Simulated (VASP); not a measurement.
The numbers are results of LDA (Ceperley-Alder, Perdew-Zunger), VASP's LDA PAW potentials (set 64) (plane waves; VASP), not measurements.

The input files of a VASP run:

POSCAR:
```
GaAs
1.0
  0.0000000000   2.5941157404   2.5941157404
  2.5941157404   0.0000000000   2.5941157404
  2.5941157404   2.5941157404   0.0000000000
Ga As
1 1
Cart
  2.5941157404   0.0000000000   2.5941157404
  1.2970578702   1.2970578702   1.2970578702
```

File KPOINTS:
```
Automatic mesh
0
Gamma
9 9 9
0 0 0
```

**INCAR**
```
# general
SYSTEM  = GaAs
PREC    = Accurate
ENCUT   = 500
LREAL   = F
LASPH   = T

# electronic loop
EDIFF   = 1E-6
NELM    = 100
ALGO    = Normal
LMAXMIX = 4

# smearing
ISMEAR  = 0
SIGMA   = 0.05

# ions
IBRION  = 2
NSW     = 40
ISIF    = 3
EDIFFG  = -0.02
PSTRESS = 300

# output
LWAVE   = F
LCHARG  = F
```

POTCAR, in this order: Ga_d As (LDA.64 set). Program: vasp_std.

The run wrote:

OUTCAR:
```
 ion  position               nearest neighbor table
   1  0.000  0.000  0.000-   2 2.25   2 2.25   2 2.25   2 2.25
   2  0.250  0.250  0.250-   1 2.25   1 2.25   1 2.25   1 2.25
  LATTYP: Found a face centered cubic cell.
 ALAT       =     5.1882314808
 Subroutine PRICEL returns:
 Original cell was already a primitive cell.
 Subroutine GETGRP returns: Found 24 space group operations
The static configuration has the point symmetry T_d .
The dynamic configuration has the point symmetry T_d .
 Subroutine INISYM returns: Found 24 space group operations
 Subroutine IBZKPT returns following result:
 Found     35 irreducible k-points:

 Following reciprocal coordinates:
            Coordinates               Weight
  0.000000  0.000000  0.000000      1.000000
  0.111111  0.000000  0.000000      8.000000
  0.222222  0.000000  0.000000      8.000000
  0.333333  0.000000  0.000000      8.000000
  0.444444  0.000000  0.000000      8.000000
  0.111111  0.111111  0.000000      6.000000
  0.222222  0.111111  0.000000     24.000000
  0.333333  0.111111  0.000000     24.000000
  0.444444  0.111111  0.000000     24.000000
 -0.444444  0.111111  0.000000     24.000000
 -0.333333  0.111111  0.000000     24.000000
 -0.222222  0.111111  0.000000     24.000000
 -0.111111  0.111111  0.000000     12.000000
  0.222222  0.222222  0.000000      6.000000
  0.333333  0.222222  0.000000     24.000000
  0.444444  0.222222  0.000000     24.000000
 -0.444444  0.222222  0.000000     24.000000
 -0.333333  0.222222  0.000000     24.000000
 -0.222222  0.222222  0.000000     12.000000
  0.333333  0.333333  0.000000      6.000000
  0.444444  0.333333  0.000000     24.000000
 -0.444444  0.333333  0.000000     24.000000
 -0.333333  0.333333  0.000000     12.000000
  0.444444  0.444444  0.000000      6.000000
...
```

### OSZICAR
```
       N       E                     dE             d eps       ncg     rms          rms(c)
DAV:   1     0.797831152233E+02    0.79783E+02   -0.91921E+03   934   0.201E+03
DAV:   2    -0.354293613055E+01   -0.83326E+02   -0.80474E+02   975   0.328E+02
DAV:   3    -0.921391883499E+01   -0.56710E+01   -0.56443E+01  1155   0.744E+01
DAV:   4    -0.929047890325E+01   -0.76560E-01   -0.76540E-01  1008   0.949E+00
DAV:   5    -0.929176756808E+01   -0.12887E-02   -0.12886E-02  1134   0.110E+00    0.411E+00
DAV:   6    -0.902152053265E+01    0.27025E+00   -0.30645E-01  1435   0.134E+01    0.246E+00
DAV:   7    -0.894775029271E+01    0.73770E-01   -0.13984E-01  1107   0.360E+00    0.562E-01
DAV:   8    -0.894535123739E+01    0.23991E-02   -0.13751E-02  1065   0.165E+00    0.247E-01
DAV:   9    -0.894518992426E+01    0.16131E-03   -0.97506E-04  1073   0.285E-01    0.374E-02
DAV:  10    -0.894517572266E+01    0.14202E-04   -0.91555E-05  1229   0.187E-01    0.164E-02
DAV:  11    -0.894517903687E+01   -0.33142E-05   -0.11178E-05  1071   0.561E-02    0.555E-03
DAV:  12    -0.894517885161E+01    0.18526E-06   -0.82215E-07   610   0.162E-02
   1 F= -.24077238E+01 E0= -.24077238E+01  d E =-.240772E+01
```

File OUTCAR:
```
------------------------ aborting loop because EDIFF is reached ----------------------------------------
  FORCE on cell =-STRESS in cart. coord.  units (eV):
  Direction    XX          YY          ZZ          XY          YZ          ZX
  --------------------------------------------------------------------------------------
  Total        6.5017677      6.5017677      6.5017677     -0.0000000      0.0000000      0.0000000
  in kB      298.3623312    298.3623312    298.3623312     -0.0000000      0.0000000      0.0000000
  external PRESSURE =      -1.6376688 kB  Pullay stress =     300.0000000 kB
  volume of cell :       34.91
      direct lattice vectors                 reciprocal lattice vectors
     0.000000000  2.594115740  2.594115740    -0.192743906  0.192743906  0.192743906
     2.594115740  0.000000000  2.594115740     0.192743906 -0.192743906  0.192743906
     2.594115740  2.594115740  0.000000000     0.192743906  0.192743906 -0.192743906
  FREE ENERGIE OF THE ION-ELECTRON SYSTEM (eV)
  ---------------------------------------------------
  free  energy   TOTEN  =        -8.9451788516 eV

  energy  without entropy=       -8.9451788516  energy(sigma->0) =       -8.94517885
  enthalpy is  TOTEN    =        -2.4077238187 eV   P V=        6.5374550329

 reached required accuracy - stopping structural energy minimisation
```
(Selected blocks of OUTCAR.)

The compound is GaAs in the zinc blende structure. It was relaxed first under an external pressure of 30 GPa. Real GaAs has turned into a denser phase at this pressure; here the relaxation keeps the symmetry of zinc blende, so the result is for a metastable structure.
